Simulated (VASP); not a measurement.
# ScIr (Pm-3m) in VASP: a series of runs, part 2 of 2

VASP 6.6.1. The steps go on from the part before.

### Step 3. Single point, r2SCAN, non-collinear spin, zero start, spin-orbit coupling (17.30 Å³/atom)

This run uses another cell than the first one, of 17.30 Å³/atom.

Contents of POSCAR:

```
ScIr
1.0
    3.2585645506      0.0000000000      0.0000000000
    0.0000000000      3.2585645506      0.0000000000
    0.0000000000      0.0000000000      3.2585645506
Sc Ir
1 1
Direct
    0.0000000000      0.0000000000      0.0000000000
    0.5000000000      0.5000000000      0.5000000000
```

Contents of INCAR.step1:

```
SYSTEM = ScIr
  ALGO = Normal
  EDIFF = 1E-4
  ENCUT = 520
  GGA = PE
  GGA_COMPAT = .FALSE.
  ISMEAR = 0
  LASPH = .TRUE.
  LCHARG = .FALSE.
  LMAXMIX = 4
  LREAL = .FALSE.
  LSORBIT = .TRUE.
  LWAVE = .TRUE.
  MAGMOM = 0 0 0 0 0 0
  NBANDS = 32
  NELM = 150
  PREC = Accurate
  SIGMA = 0.05
```

Contents of INCAR.step2:

```
SYSTEM = ScIr
  ALGO = Normal
  EDIFF = 1E-6
  ENCUT = 520
  GGA_COMPAT = .FALSE.
  ISIF = 2
  ISMEAR = 0
  ISTART = 1
  LASPH = .TRUE.
  LCHARG = .FALSE.
  LMAXMIX = 4
  LMIXTAU = .TRUE.
  LORBIT = 11
  LORBMOM = .TRUE.
  LREAL = .FALSE.
  LSORBIT = .TRUE.
  LWAVE = .FALSE.
  MAGMOM = 0 0 0 0 0 0
  METAGGA = R2SCAN
  NBANDS = 32
  NELM = 150
  PREC = Accurate
  SIGMA = 0.05
```

Contents of KPOINTS:

```
k-points
0
G
  6 6 6
  0 0 0
```

Potentials or basis: VASP PAW PBE potentials, release 64 (Sc_sv, Ir).

On the command line:

```sh
$ cat potpaw_PBE.64/Sc_sv/POTCAR potpaw_PBE.64/Ir/POTCAR > POTCAR
$ cp INCAR.step1 INCAR
$ mpirun -np 1 vasp_ncl > vasp.out
$ cp INCAR.step2 INCAR
$ mpirun -np 1 vasp_ncl > vasp.out
```

OUTCAR:

```text
SYSTEM = ScIr
   EDIFF = 1E-6
   ENCUT = 520
   ISIF = 2
   ISMEAR = 0
   ISTART = 1
   LASPH = .TRUE.
   LORBIT = 11
   LREAL = .FALSE.
   LSORBIT = .TRUE.
   METAGGA = R2SCAN
   NELM = 150
   PREC = Accurate

 ion  position               nearest neighbor table
   1  0.000  0.000  0.000-   2 2.82   2 2.82   2 2.82   2 2.82   2 2.82   2 2.82   2 2.82   2 2.82

   2  0.500  0.500  0.500-   1 2.82   1 2.82   1 2.82   1 2.82   1 2.82   1 2.82   1 2.82   1 2.82

  LATTYP: Found a simple cubic cell.
 ALAT       =     3.2585645506

  Lattice vectors:

 A1 = (   3.2585645506,   0.0000000000,   0.0000000000)
 A2 = (   0.0000000000,   3.2585645506,   0.0000000000)
 A3 = (   0.0000000000,   0.0000000000,   3.2585645506)

Analysis of symmetry for initial positions (statically):
=====================================================================
 Subroutine PRICEL returns:
 Original cell was already a primitive cell.

 Routine SETGRP: Setting up the symmetry group for a
 simple cubic supercell.

 Subroutine GETGRP returns: Found 48 space group operations
 (whereof 48 operations were pure point group operations)
 out of a pool of 48 trial point group operations.

The static configuration has the point symmetry O_h .

Analysis of symmetry for dynamics (positions and initial velocities):
=====================================================================
 Subroutine PRICEL returns:
 Original cell was already a primitive cell.

 Routine SETGRP: Setting up the symmetry group for a
 simple cubic supercell.

 Subroutine GETGRP returns: Found 48 space group operations
 (whereof 48 operations were pure point group operations)
 out of a pool of 48 trial point group operations.

The dynamic configuration has the point symmetry O_h .

Analysis of structural, dynamic, and magnetic symmetry:
=====================================================================
 Subroutine PRICEL returns:
 Original cell was already a primitive cell.

 Routine SETGRP: Setting up the symmetry group for a
 simple cubic supercell.

 Subroutine GETGRP returns: Found 48 space group operations
 (whereof 48 operations were pure point group operations)
 out of a pool of 48 trial point group operations.

The overall configuration has the point symmetry O_h .

 Subroutine INISYM returns: Found 48 space group operations
 (whereof 48 operations are pure point group operations),
 and found     1 'primitive' translations

----------------------------------------------------------------------------------------

                                     Primitive cell

  volume of cell :      34.6002

  direct lattice vectors                    reciprocal lattice vectors
     3.258564551  0.000000000  0.000000000     0.306883594  0.000000000  0.000000000
     0.000000000  3.258564551  0.000000000     0.000000000  0.306883594  0.000000000
     0.000000000  0.000000000  3.258564551     0.000000000  0.000000000  0.306883594

  length of vectors
     3.258564551  3.258564551  3.258564551     0.306883594  0.306883594  0.306883594

  position of ions in fractional coordinates (direct lattice)
     0.000000000  0.000000000  0.000000000
     0.500000000  0.500000000  0.500000000
[... 834 lines left out ...]
  --------------------------------------------------------------------------------------
  -------------------------------------------------------------------------------------
  Total       -1.2286885     -1.2286885     -1.2286885     -0.0000000     -0.0000000      0.0000000
  in kB      -56.8949070    -56.8949070    -56.8949070     -0.0000000     -0.0000000      0.0000000
  external PRESSURE =     -56.8949070 kB  Pullay stress =       0.0000000 kB

 VOLUME and BASIS-vectors are now :
 -----------------------------------------------------------------------------
  energy-cutoff  :      520.00
  volume of cell :       34.60
      direct lattice vectors                 reciprocal lattice vectors
     3.258564551  0.000000000  0.000000000     0.306883594  0.000000000  0.000000000
     0.000000000  3.258564551  0.000000000     0.000000000  0.306883594  0.000000000
     0.000000000  0.000000000  3.258564551     0.000000000  0.000000000  0.306883594

 POSITION                                       TOTAL-FORCE (eV/Angst)
 -----------------------------------------------------------------------------------
      0.00000      0.00000      0.00000         0.000000      0.000000      0.000000
      1.62928      1.62928      1.62928         0.000000      0.000000      0.000000
 -----------------------------------------------------------------------------------
    total drift:                                0.000000     -0.000000     -0.000000

  FREE ENERGIE OF THE ION-ELECTRON SYSTEM (eV)
  ---------------------------------------------------
  free  energy   TOTEN  =       -66.2226974239 eV

  energy  without entropy=      -66.2208986133  energy(sigma->0) =      -66.22179802

 orbital moment (x)

 # of ion     p       d       tot
 ----------------------------------------
  1         0.000  -0.000  -0.000
  2         0.000   0.000   0.000
 ----------------------------------------
            0.000   0.000   0.000

 orbital moment (y)

 # of ion     p       d       tot
 ----------------------------------------
  1         0.000   0.000   0.000
  2        -0.000  -0.000  -0.000
 ----------------------------------------
           -0.000  -0.000  -0.000

 orbital moment (z)

 # of ion     p       d       tot
 ----------------------------------------
  1        -0.000   0.000  -0.000
  2         0.000   0.000   0.000
 ----------------------------------------
            0.000   0.000   0.000

 Spin-Orbit-Coupling matrix elements

 Ion:    1  E_soc:     -0.0082088
 l=   1
     0.0000000    -0.0012369    -0.0012369
    -0.0012369     0.0000000    -0.0012369
    -0.0012369    -0.0012369     0.0000000
 l=   2
     0.0000000    -0.0000601     0.0000000    -0.0000601    -0.0000712
    -0.0000601     0.0000000    -0.0000534    -0.0000601    -0.0000178
     0.0000000    -0.0000534     0.0000000    -0.0000534     0.0000000
    -0.0000601    -0.0000601    -0.0000534     0.0000000    -0.0000178
    -0.0000712    -0.0000178     0.0000000    -0.0000178     0.0000000
 l=   3
     0.0000000     0.0000000     0.0000000     0.0000000     0.0000000     0.0000000     0.0000000
     0.0000000     0.0000000     0.0000000     0.0000000     0.0000000     0.0000000     0.0000000
     0.0000000     0.0000000     0.0000000     0.0000000     0.0000000     0.0000000     0.0000000
     0.0000000     0.0000000     0.0000000     0.0000000     0.0000000     0.0000000     0.0000000
     0.0000000     0.0000000     0.0000000     0.0000000     0.0000000     0.0000000     0.0000000
     0.0000000     0.0000000     0.0000000     0.0000000     0.0000000     0.0000000     0.0000000
     0.0000000     0.0000000     0.0000000     0.0000000     0.0000000     0.0000000     0.0000000

 Ion:    2  E_soc:     -0.7276960
 l=   1
     0.0000000    -0.0329500    -0.0329500
    -0.0329500     0.0000000    -0.0329500
    -0.0329500    -0.0329500     0.0000000
 l=   2
     0.0000000    -0.0128191     0.0000000    -0.0128191    -0.0755135
    -0.0128191     0.0000000    -0.0566351    -0.0128191    -0.0188784
     0.0000000    -0.0566351     0.0000000    -0.0566351     0.0000000
    -0.0128191    -0.0128191    -0.0566351     0.0000000    -0.0188784
    -0.0755135    -0.0188784     0.0000000    -0.0188784     0.0000000
 l=   3
     0.0000000     0.0000000     0.0000000     0.0000000     0.0000000     0.0000000     0.0000000
     0.0000000     0.0000000     0.0000000     0.0000000     0.0000000     0.0000000     0.0000000
     0.0000000     0.0000000     0.0000000     0.0000000     0.0000000     0.0000000     0.0000000
     0.0000000     0.0000000     0.0000000     0.0000000     0.0000000     0.0000000     0.0000000
     0.0000000     0.0000000     0.0000000     0.0000000     0.0000000     0.0000000     0.0000000
     0.0000000     0.0000000     0.0000000     0.0000000     0.0000000     0.0000000     0.0000000
     0.0000000     0.0000000     0.0000000     0.0000000     0.0000000     0.0000000     0.0000000

 total charge

# of ion       s       p       d       tot
------------------------------------------
    1        2.249   6.211   1.026   9.485
    2        0.689   0.506   7.005   8.201
--------------------------------------------------
tot          2.938   6.717   8.031  17.686

 magnetization (x)

# of ion       s       p       d       tot
------------------------------------------
    1       -0.000  -0.000   0.000  -0.000
    2        0.000  -0.000  -0.000  -0.000
--------------------------------------------------
tot         -0.000  -0.000  -0.000  -0.000

 magnetization (y)

# of ion       s       p       d       tot
------------------------------------------
    1        0.000  -0.000   0.000   0.000
    2       -0.000   0.000  -0.000  -0.000
--------------------------------------------------
tot          0.000   0.000  -0.000  -0.000

 magnetization (z)

# of ion       s       p       d       tot
------------------------------------------
    1       -0.000  -0.000  -0.000  -0.000
    2        0.000   0.000  -0.000  -0.000
--------------------------------------------------
tot          0.000  -0.000  -0.000  -0.000
```

Wall time 64 s (1 thread of Intel Xeon 6975P-C (Granite Rapids), shared host); peak memory 0.24 GiB.

Results:

```yaml
Free_energy: -66.2227 eV
Pressure: -5.7 GPa
Net_moment: 0.00 μB per cell
Valence_electrons_inside_the_program's_atomic_spheres: Sc 9.48; Ir 8.20
```

Moments on the atoms (μB; x, y, z):
```
Sc  0.00 0.00 0.00
Ir  0.00 0.00 0.00
```

Caveat: the cell stands under tension; the PAW data sets were made with another functional, which shifts forces and pressure a little.

### Step 4. Single point, r2SCAN, non-collinear spin, zero start, spin-orbit coupling

Contents of POSCAR:

```
ScIr
1.0
    3.2059978656      0.0000000000      0.0000000000
    0.0000000000      3.2059978656      0.0000000000
    0.0000000000      0.0000000000      3.2059978656
Sc Ir
1 1
Direct
    0.0000000000      0.0000000000      0.0000000000
    0.5000000000      0.5000000000      0.5000000000
```

Contents of INCAR.step1:

```
PREC = Accurate
ENCUT = 520
ISMEAR = 0
SIGMA = 0.05
LREAL = F
LASPH = T
NELM = 150
MAGMOM = 0 0 0 0 0 0
LSORBIT = T
GGA_COMPAT = F
LMAXMIX = 4
NBANDS = 32
GGA = PE
ALGO = Normal
EDIFF = 1E-4
LWAVE = T
LCHARG = F
```

Contents of INCAR.step2:

```
PREC = Accurate
ENCUT = 520
EDIFF = 1E-6
ISMEAR = 0
SIGMA = 0.05
LREAL = F
LASPH = T
NELM = 150
ALGO = Normal
ISIF = 2
LWAVE = F
LCHARG = F
MAGMOM = 0 0 0 0 0 0
LORBIT = 11
LSORBIT = T
GGA_COMPAT = F
LORBMOM = T
LMAXMIX = 4
METAGGA = R2SCAN
LMIXTAU = T
NBANDS = 32
ISTART = 1
```

Contents of KPOINTS:

```
regular mesh
0
Gamma
  8 8 8
```

On the command line:

```sh
$ cat potpaw_PBE.64/Sc_sv/POTCAR potpaw_PBE.64/Ir/POTCAR > POTCAR
$ cp INCAR.step1 INCAR
$ mpirun -np 1 vasp_ncl > vasp.out
$ cp INCAR.step2 INCAR
$ mpirun -np 1 vasp_ncl > vasp.out
```

Run time: 2 min. Hardware: 1 thread of Intel Xeon 6975P-C (Granite Rapids), shared host; peak memory 0.24 GiB.

The run converged. Its results:

```
Free energy                                           : -66.3174 eV
Pressure                                              : 2.2 GPa
Net moment                                            : 0.00 μB per cell
Valence electrons inside the program's atomic spheres : Sc 9.58; Ir 8.31
```

Moments on the atoms (μB; x, y, z):
```
Sc  0.00 0.00 0.00
Ir  0.00 0.00 0.00
```

Caveat: the PAW data sets were made with another functional, which shifts forces and pressure a little.

### Step 5. Summary

```csv
cell,k mesh,pressure (GPa),moment (μB)
"a = 3.206 Å, 2 atoms",6 × 6 × 6,2.6,0.00
"a = 3.259 Å, 2 atoms",6 × 6 × 6,-5.7,0.00
"a = 3.206 Å, 2 atoms",8 × 8 × 8,2.2,0.00
```

Alike in all rows: task single point; level r2SCAN; potentials or basis VASP PAW PBE potentials, release 64 (Sc_sv, Ir); spin non-collinear, zero start, SOC; cutoff (eV) 520; smearing gaussian 0.05 eV.

Caveats: the PAW data sets were made with another functional, which shifts forces and pressure a little; the cell stands under tension (at least some runs).

Absolute energies hang on the potentials; compare differences alone.
